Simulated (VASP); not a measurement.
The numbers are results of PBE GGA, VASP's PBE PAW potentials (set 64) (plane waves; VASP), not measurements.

Input for VASP

File KPOINTS:
```
Automatic
0
Gamma
5 8 1
```

**INCAR**
```
SYSTEM = Tl(100) slab
PREC = Normal
ENCUT = 400
EDIFF = 1E-5
NELM = 100
ALGO = Normal
LREAL = .FALSE.
LASPH = .TRUE.
ISMEAR = 1
SIGMA = 0.1
GGA = PE
LMAXMIX = 4
LWAVE = .TRUE.
LCHARG = .FALSE.
NELMIN = 4
LDIPOL = .TRUE.
IDIPOL = 3
DIPOL = 0.5 0.5 0.5
IBRION = 2
ISIF = 2
NSW = 50
EDIFFG = -0.03
```

### POSCAR
```
Tl(100) slab
1
    5.6297146985     0.0000000000     0.0000000000
    0.0000000000     3.5929932520     0.0000000000
    0.0000000000     0.0000000000    28.0230544962
Tl
8
Direct
  0.2500000000   0.5000000000   0.3519490000
  0.7500000000   0.0000000000   0.3149370000
  0.2500000000   0.0000000000   0.4629870000
  0.7500000000   0.5000000000   0.4259750000
  0.2500000000   0.5000000000   0.5740250000
  0.7500000000   0.0000000000   0.5370130000
  0.2500000000   0.0000000000   0.6850630000
  0.7500000000   0.5000000000   0.6480510000
```

POTCAR, in this order: Tl_d (PBE.64 set). Program: vasp_std.

Output

### OSZICAR
```
       N       E                     dE             d eps       ncg     rms          rms(c)
DAV:   1     0.458075151235E+03    0.45808E+03   -0.45148E+04  2412   0.113E+03
DAV:   2     0.264878718497E+01   -0.45543E+03   -0.44711E+03  2068   0.245E+02
DAV:   3    -0.169662358241E+02   -0.19615E+02   -0.19317E+02  2078   0.386E+01
DAV:   4    -0.175096974977E+02   -0.54346E+00   -0.54250E+00  2076   0.560E+00
DAV:   5    -0.175366534952E+02   -0.26956E-01   -0.26954E-01  2312   0.119E+00    0.443E+00
DAV:   6    -0.172051221979E+02    0.33153E+00   -0.15443E+00  2012   0.745E+00    0.283E+00
DAV:   7    -0.171641555511E+02    0.40967E-01   -0.55587E-01  1988   0.376E+00    0.186E+00
DAV:   8    -0.171322394345E+02    0.31916E-01   -0.13987E-01  2040   0.183E+00    0.453E-01
DAV:   9    -0.171293844922E+02    0.28549E-02   -0.24188E-02  2116   0.862E-01    0.120E-01
DAV:  10    -0.171287132738E+02    0.67122E-03   -0.22021E-03  2036   0.342E-01    0.733E-02
DAV:  11    -0.171279056382E+02    0.80764E-03   -0.22625E-03  2002   0.209E-01    0.415E-02
DAV:  12    -0.171280161411E+02   -0.11050E-03   -0.29753E-04  2048   0.575E-02    0.249E-02
DAV:  13    -0.171282639885E+02   -0.24785E-03   -0.10766E-04  1424   0.657E-02    0.187E-02
DAV:  14    -0.171286492913E+02   -0.38530E-03   -0.16324E-04  1332   0.492E-02    0.749E-03
DAV:  15    -0.171288379977E+02   -0.18871E-03   -0.22747E-05  1332   0.131E-02    0.448E-03
DAV:  16    -0.171289786553E+02   -0.14066E-03   -0.20694E-05  1232   0.132E-02    0.218E-03
DAV:  17    -0.171290182965E+02   -0.39641E-04   -0.38090E-06  1274   0.529E-03    0.127E-03
DAV:  18    -0.171290359030E+02   -0.17606E-04   -0.49498E-06  1246   0.338E-03    0.849E-04
DAV:  19    -0.171290613532E+02   -0.25450E-04   -0.14056E-06  1232   0.332E-03    0.692E-04
DAV:  20    -0.171290774597E+02   -0.16106E-04   -0.79842E-07  1216   0.243E-03    0.350E-04
DAV:  21    -0.171290854215E+02   -0.79619E-05   -0.45327E-07  1206   0.139E-03
   1 F= -.17129085E+02 E0= -.17130274E+02  d E =-.171291E+02
       N       E                     dE             d eps       ncg     rms          rms(c)
DAV:   1    -0.171295115235E+02   -0.43406E-03   -0.24159E-01  1914   0.152E+00    0.279E-02
DAV:   2    -0.171297470375E+02   -0.23551E-03   -0.23576E-03  1988   0.234E-01    0.721E-03
DAV:   3    -0.171297523689E+02   -0.53314E-05   -0.50891E-05  1822   0.290E-02    0.821E-03
DAV:   4    -0.171297526526E+02   -0.28376E-06   -0.21029E-06  1098   0.756E-03
   2 F= -.17129753E+02 E0= -.17130991E+02  d E =-.667231E-03
       N       E                     dE             d eps       ncg     rms          rms(c)
DAV:   1    -0.171294634534E+02    0.28892E-03   -0.21758E+00  1866   0.456E+00    0.847E-02
DAV:   2    -0.171315838365E+02   -0.21204E-02   -0.21251E-02  2002   0.703E-01    0.217E-02
DAV:   3    -0.171316306558E+02   -0.46819E-04   -0.46589E-04  2118   0.873E-02    0.251E-02
DAV:   4    -0.171316319349E+02   -0.12791E-05   -0.14377E-05  1374   0.195E-02
   3 F= -.17131632E+02 E0= -.17133016E+02  d E =-.254651E-02
       N       E                     dE             d eps       ncg     rms          rms(c)
DAV:   1    -0.171262219636E+02    0.54087E-02   -0.87145E+00  1860   0.916E+00    0.172E-01
DAV:   2    -0.171347124479E+02   -0.84905E-02   -0.85076E-02  1978   0.141E+00    0.433E-02
DAV:   3    -0.171348974619E+02   -0.18501E-03   -0.18754E-03  2120   0.176E-01    0.495E-02
DAV:   4    -0.171349020458E+02   -0.45839E-05   -0.62896E-05  1880   0.386E-02
   4 F= -.17134902E+02 E0= -.17136555E+02  d E =-.581662E-02
       N       E                     dE             d eps       ncg     rms          rms(c)
DAV:   1    -0.171044234856E+02    0.30474E-01   -0.35042E+01  1860   0.185E+01    0.352E-01
DAV:   2    -0.171384435099E+02   -0.34020E-01   -0.34053E-01  1990   0.284E+00    0.864E-02
DAV:   3    -0.171391980999E+02   -0.75459E-03   -0.75832E-03  2152   0.357E-01    0.980E-02
DAV:   4    -0.171392221933E+02   -0.24093E-04   -0.24466E-04  2084   0.750E-02    0.761E-02
DAV:   5    -0.171392647231E+02   -0.42530E-04   -0.58579E-05  1762   0.329E-02    0.204E-02
DAV:   6    -0.171392688624E+02   -0.41393E-05   -0.73536E-06  1220   0.121E-02
   5 F= -.17139269E+02 E0= -.17141353E+02  d E =-.101834E-01
       N       E                     dE             d eps       ncg     rms          rms(c)
DAV:   1    -0.169984911898E+02    0.14077E+00   -0.14312E+02  1860   0.382E+01    0.729E-01
DAV:   2    -0.171340197970E+02   -0.13553E+00   -0.13567E+00  1996   0.577E+00    0.177E-01
DAV:   3    -0.171370805881E+02   -0.30608E-02   -0.30715E-02  2178   0.736E-01    0.196E-01
DAV:   4    -0.171371599547E+02   -0.79367E-04   -0.95322E-04  2068   0.148E-01    0.160E-01
DAV:   5    -0.171373270518E+02   -0.16710E-03   -0.26828E-04  2024   0.720E-02    0.486E-02
DAV:   6    -0.171373345826E+02   -0.75308E-05   -0.18247E-05  1430   0.249E-02
   6 F= -.17137335E+02 E0= -.17139465E+02  d E =-.824916E-02
       N       E                     dE             d eps       ncg     rms          rms(c)
DAV:   1    -0.170815941313E+02    0.55733E-01   -0.61417E+01  1860   0.254E+01    0.409E-01
DAV:   2    -0.171389370944E+02   -0.57343E-01   -0.57509E-01  1990   0.383E+00    0.129E-01
DAV:   3    -0.171401625517E+02   -0.12255E-02   -0.12533E-02  2130   0.466E-01    0.144E-01
DAV:   4    -0.171402033135E+02   -0.40762E-04   -0.46599E-04  2104   0.104E-01    0.101E-01
DAV:   5    -0.171402471866E+02   -0.43873E-04   -0.12167E-04  1836   0.556E-02    0.222E-02
DAV:   6    -0.171402504129E+02   -0.32263E-05   -0.16799E-05  1432   0.184E-02
   7 F= -.17140250E+02 E0= -.17142595E+02  d E =-.111650E-01
       N       E                     dE             d eps       ncg     rms          rms(c)
DAV:   1    -0.171326731145E+02    0.75741E-02   -0.10806E+01  1866   0.112E+01    0.171E-01
DAV:   2    -0.171424491441E+02   -0.97760E-02   -0.98241E-02  1994   0.168E+00    0.529E-02
DAV:   3    -0.171426428923E+02   -0.19375E-03   -0.20441E-03  2218   0.193E-01    0.562E-02
DAV:   4    -0.171426459822E+02   -0.30898E-05   -0.60124E-05  2034   0.365E-02
   8 F= -.17142646E+02 E0= -.17145085E+02  d E =-.239557E-02
       N       E                     dE             d eps       ncg     rms          rms(c)
DAV:   1    -0.171406822685E+02    0.19606E-02   -0.31367E+00  1866   0.604E+00    0.107E-01
DAV:   2    -0.171435307725E+02   -0.28485E-02   -0.28631E-02  1996   0.908E-01    0.264E-02
DAV:   3    -0.171435887030E+02   -0.57931E-04   -0.59324E-04  2178   0.104E-01    0.245E-02
DAV:   4    -0.171435906672E+02   -0.19642E-05   -0.16786E-05  1316   0.202E-02
   9 F= -.17143591E+02 E0= -.17146010E+02  d E =-.334025E-02
       N       E                     dE             d eps       ncg     rms          rms(c)
DAV:   1    -0.171330598252E+02    0.10529E-01   -0.12539E+01  1860   0.121E+01    0.197E-01
DAV:   2    -0.171443974694E+02   -0.11338E-01   -0.11396E-01  1994   0.181E+00    0.549E-02
DAV:   3    -0.171446249786E+02   -0.22751E-03   -0.23699E-03  2236   0.208E-01    0.557E-02
DAV:   4    -0.171446299603E+02   -0.49816E-05   -0.67336E-05  2030   0.393E-02
  10 F= -.17144630E+02 E0= -.17146900E+02  d E =-.437955E-02
       N       E                     dE             d eps       ncg     rms          rms(c)
DAV:   1    -0.171363768947E+02    0.82481E-02   -0.94298E+00  1866   0.105E+01    0.190E-01
DAV:   2    -0.171455514464E+02   -0.91746E-02   -0.91596E-02  2012   0.160E+00    0.441E-02
DAV:   3    -0.171457530719E+02   -0.20163E-03   -0.19603E-03  2208   0.191E-01    0.474E-02
DAV:   4    -0.171457586473E+02   -0.55754E-05   -0.51423E-05  1822   0.372E-02
  11 F= -.17145759E+02 E0= -.17147850E+02  d E =-.112869E-02
```

### OUTCAR
```
------------------------ aborting loop because EDIFF is reached ----------------------------------------
  FORCE on cell =-STRESS in cart. coord.  units (eV):
  Direction    XX          YY          ZZ          XY          YZ          ZX
  --------------------------------------------------------------------------------------
  Total        1.0896755     -1.8839009     -0.3082887      0.0000000      0.0000000      0.0000000
  in kB        3.0799913     -5.3248867     -0.8713846      0.0000000      0.0000000      0.0000000
  external PRESSURE =      -1.0387600 kB  Pullay stress =       0.0000000 kB
  volume of cell :      566.84
      direct lattice vectors                 reciprocal lattice vectors
     5.629714698  0.000000000  0.000000000     0.177628895  0.000000000  0.000000000
     0.000000000  3.592993252  0.000000000     0.000000000  0.278319476  0.000000000
     0.000000000  0.000000000 28.023054496     0.000000000  0.000000000  0.035684904
 POSITION                                       TOTAL-FORCE (eV/Angst)
 -----------------------------------------------------------------------------------
      1.40743      1.79650      9.88627         0.000000     -0.000000      0.001593
      4.22229      0.00000      8.99426        -0.000000     -0.000000     -0.000726
      1.40743      0.00000     12.96824        -0.000000     -0.000000      0.011047
      4.22229      1.79650     12.01739        -0.000000     -0.000000      0.002698
      1.40743      1.79650     16.00566        -0.000000      0.000000     -0.002698
      4.22229      0.00000     15.05482        -0.000000     -0.000000     -0.011047
      1.40743      0.00000     19.02880         0.000000     -0.000000      0.000726
      4.22229      1.79650     18.13679        -0.000000     -0.000000     -0.001593
 -----------------------------------------------------------------------------------
    total drift:                                0.000000      0.000000      0.000000
  FREE ENERGIE OF THE ION-ELECTRON SYSTEM (eV)
  ---------------------------------------------------
  free  energy   TOTEN  =       -17.1457586473 eV

  energy  without entropy=      -17.1520330175  energy(sigma->0) =      -17.14785010

 reached required accuracy - stopping structural energy minimisation
```
(Selected blocks of OUTCAR.)

File CONTCAR:
```
Tl(100) slab
   1.00000000000000
     5.6297146984999999    0.0000000000000000    0.0000000000000000
     0.0000000000000000    3.5929932519999999    0.0000000000000000
     0.0000000000000000    0.0000000000000000   28.0230544962000003
  Tl
     8
Direct
     0.2500000000000000    0.5000000000000000    0.3527905410865373
     0.7500000000000000    0.0000000000000000    0.3209591471859598
     0.2500000000000000    0.0000000000000000    0.4627703287640143
     0.7500000000000000    0.5000000000000000    0.4288394404337619
     0.2500000000000000    0.5000000000000000    0.5711605595662380
     0.7500000000000000    0.0000000000000000    0.5372296712359856
     0.2500000000000000    0.0000000000000000    0.6790408528140401
     0.7500000000000000    0.5000000000000000    0.6472094589134627
```

The cell is a thin slab with vacuum, built from Tl (hcp): (100) face.
